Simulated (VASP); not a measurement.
Method: PBE GGA with D3 dispersion (Becke-Johnson damping), VASP's PBE PAW potentials (set 64) (plane waves; VASP).

VASP ran on this input.

INCAR:
```
SYSTEM = TiS2 monolayer
PREC = Accurate
ENCUT = 400
EDIFF = 1E-6
NELM = 100
ALGO = Normal
LREAL = .FALSE.
LASPH = .TRUE.
ISMEAR = 1
SIGMA = 0.1
GGA = PE
IVDW = 12
LMAXMIX = 4
LWAVE = .FALSE.
LCHARG = .FALSE.
LDIPOL = .TRUE.
IDIPOL = 3
DIPOL = 0.5 0.5 0.5
LVHAR = .TRUE.
LORBIT = 11
ISIF = 2
ISYM = 0
EFIELD = 0.05
```

**KPOINTS_OPT**
```
k-points along high-symmetry lines
15
Line-mode
Reciprocal
  0.000000   0.000000   0.000000 ! GAMMA
  0.500000   0.000000   0.000000 ! M

  0.500000   0.000000   0.000000 ! M
  0.333333   0.333333   0.000000 ! K

  0.333333   0.333333   0.000000 ! K
  0.000000   0.000000   0.000000 ! GAMMA
```

KPOINTS:
```
Automatic
0
Gamma
18 18 1
```

### POSCAR
```
TiS2 monolayer
1
    3.3652947381    -0.0000000000    -0.0000000000
   -1.6826473690     2.9144310330    -0.0000000000
   -0.0000000000    -0.0000000000    19.3541414148
S Ti
2 1
Direct
  0.6666670000   0.3333330000   0.4257973825
  0.3333330000   0.6666670000   0.5742026175
  0.0000000000   0.0000000000   0.5000000000
```

POTCAR, in this order: S Ti_sv (PBE.64 set). Program: vasp_std.

The resulting files:

OSZICAR:
```
       N       E                     dE             d eps       ncg     rms          rms(c)
DAV:   1     0.161115762196E+03    0.16112E+03   -0.10469E+04  6536   0.101E+03
DAV:   2    -0.110917717840E+01   -0.16222E+03   -0.16033E+03  7040   0.274E+02
DAV:   3    -0.226915681429E+02   -0.21582E+02   -0.21237E+02  9200   0.909E+01
DAV:   4    -0.236375292234E+02   -0.94596E+00   -0.94563E+00  7360   0.180E+01
DAV:   5    -0.236994021495E+02   -0.61873E-01   -0.61872E-01  8352   0.368E+00    0.150E+01
DAV:   6    -0.209441239802E+02    0.27553E+01   -0.39648E+01  7184   0.523E+01    0.111E+01
DAV:   7    -0.202847412084E+02    0.65938E+00   -0.20785E+01  7432   0.337E+01    0.595E+00
DAV:   8    -0.200681555874E+02    0.21659E+00   -0.56438E+00  6584   0.188E+01    0.344E+00
DAV:   9    -0.199439631651E+02    0.12419E+00   -0.74020E-01  6672   0.692E+00    0.888E-01
DAV:  10    -0.199398475166E+02    0.41156E-02   -0.35928E-02  7056   0.144E+00    0.503E-01
DAV:  11    -0.199431762370E+02   -0.33287E-02   -0.21757E-02  7216   0.100E+00    0.541E-01
DAV:  12    -0.199376768765E+02    0.54994E-02   -0.34553E-02  7616   0.131E+00    0.788E-02
DAV:  13    -0.199377489558E+02   -0.72079E-04   -0.50837E-04  5856   0.165E-01    0.378E-02
DAV:  14    -0.199377536718E+02   -0.47160E-05   -0.37005E-04  6568   0.113E-01    0.492E-02
DAV:  15    -0.199378592463E+02   -0.10557E-03   -0.78307E-04  8168   0.181E-01    0.329E-02
DAV:  16    -0.199380735784E+02   -0.21433E-03   -0.73164E-05  5752   0.514E-02    0.328E-02
DAV:  17    -0.199381376701E+02   -0.64092E-04   -0.13269E-05  6944   0.240E-02    0.157E-02
DAV:  18    -0.199382091016E+02   -0.71431E-04   -0.36608E-05  7024   0.324E-02    0.490E-03
DAV:  19    -0.199382286827E+02   -0.19581E-04   -0.17091E-06  4848   0.928E-03    0.286E-03
DAV:  20    -0.199382491192E+02   -0.20437E-04   -0.55367E-06  5216   0.141E-02    0.522E-03
DAV:  21    -0.199382586513E+02   -0.95321E-05   -0.28496E-06  4496   0.130E-02    0.230E-03
DAV:  22    -0.199382763623E+02   -0.17711E-04   -0.14818E-06  4864   0.431E-03    0.157E-03
DAV:  23    -0.199382803036E+02   -0.39413E-05   -0.18088E-07  4048   0.248E-03    0.120E-03
DAV:  24    -0.199382833594E+02   -0.30557E-05   -0.15587E-07  3776   0.152E-03    0.458E-04
DAV:  25    -0.199382842071E+02   -0.84778E-06   -0.38579E-08  3272   0.120E-03
   1 F= -.20773359E+02 E0= -.20773482E+02  d E =0.369991E-03
       N       E                     dE             ncg
```

### OUTCAR
```
------------------------ aborting loop because EDIFF is reached ----------------------------------------
 Edisp (eV)   -0.83507
  FORCE on cell =-STRESS in cart. coord.  units (eV):
  Direction    XX          YY          ZZ          XY          YZ          ZX
  --------------------------------------------------------------------------------------
  Total      -0.00509    -0.00511    -0.20318    -0.00001    -0.00002     0.00003
  in kB      -0.04299    -0.04316    -1.71488    -0.00011    -0.00017     0.00029
  external pressure =       -0.60 kB  Pullay stress =        0.00 kB
  volume of cell :      189.82
      direct lattice vectors                 reciprocal lattice vectors
     3.365294738  0.000000000  0.000000000     0.297150793  0.171560073  0.000000000
    -1.682647369  2.914431033  0.000000000     0.000000000  0.343120145  0.000000000
     0.000000000  0.000000000 19.354141415     0.000000000  0.000000000  0.051668528
  FREE ENERGIE OF THE ION-ELECTRON SYSTEM (eV)
  ---------------------------------------------------
  free  energy   TOTEN  =       -20.7733589653 eV

  energy  without entropy=      -20.7737289567  energy(sigma->0) =      -20.77348230

 total charge

# of ion       s       p       d       tot
------------------------------------------
    1        1.357   2.378   0.000   3.734
    2        1.356   2.379   0.000   3.736
    3        2.190   6.200   1.808  10.199
--------------------------------------------------
tot          4.903  10.957   1.808  17.669
```
(Selected blocks of OUTCAR.)

File OUTCAR:
```
 val. band max:       -2.4870776704   @ k =  -0.0556   0.0556   0.0000

 cond. band min:      -2.3469215182   @ k =   0.5000   0.5000   0.0000


 Fermi energy:        -2.3625855262

 k-point     1 :       0.0000    0.0000    0.0000
  band No.  band energies     occupation
      1     -59.9861      2.00000
      2     -36.2261      2.00000
      3     -36.1676      2.00000
      4     -36.1676      2.00000
      5     -15.9799      2.00000
      6     -14.7854      2.00000
      7      -7.0593      2.00000
      8      -5.0432      2.00000
      9      -5.0432      2.00000
     10      -3.8778      2.00000
     11      -2.2384     -0.07083
     12      -2.2384     -0.07083
     13      -1.8624     -0.00000
     14      -1.8624     -0.00000
     15      -1.3139     -0.00000
     16       1.3243      0.00000

 k-point     2 :       0.0556    0.0000    0.0000
  band No.  band energies     occupation
      1     -59.9856      2.00000
      2     -36.2252      2.00000
      3     -36.1721      2.00000
      4     -36.1686      2.00000
      5     -15.9422      2.00000
      6     -14.7720      2.00000
      7      -7.0160      2.00000
      8      -5.1873      2.00000
      9      -5.0301      2.00000
     10      -3.7588      2.00000
     11      -2.6444      2.00050
     12      -2.4871      2.07079
     13      -1.7241     -0.00000
     14      -1.6210     -0.00000
     15      -1.2231     -0.00000
     16       1.1753      0.00000

 k-point     3 :       0.0000    0.0556    0.0000
  band No.  band energies     occupation
      1     -59.9856      2.00000
      2     -36.2252      2.00000
      3     -36.1721      2.00000
      4     -36.1686      2.00000
      5     -15.9422      2.00000
      6     -14.7720      2.00000
      7      -7.0160      2.00000
      8      -5.1873      2.00000
      9      -5.0301      2.00000
     10      -3.7588      2.00000
     11      -2.6444      2.00050
     12      -2.4871      2.07079
     13      -1.7241     -0.00000
...
```

The cell holds a wide vacuum, so values per volume refer to the whole cell. The sign of EFIELD follows VASP, where electrons move along the field's direction.

The cell is a sheet with vacuum, built from a generated structure.
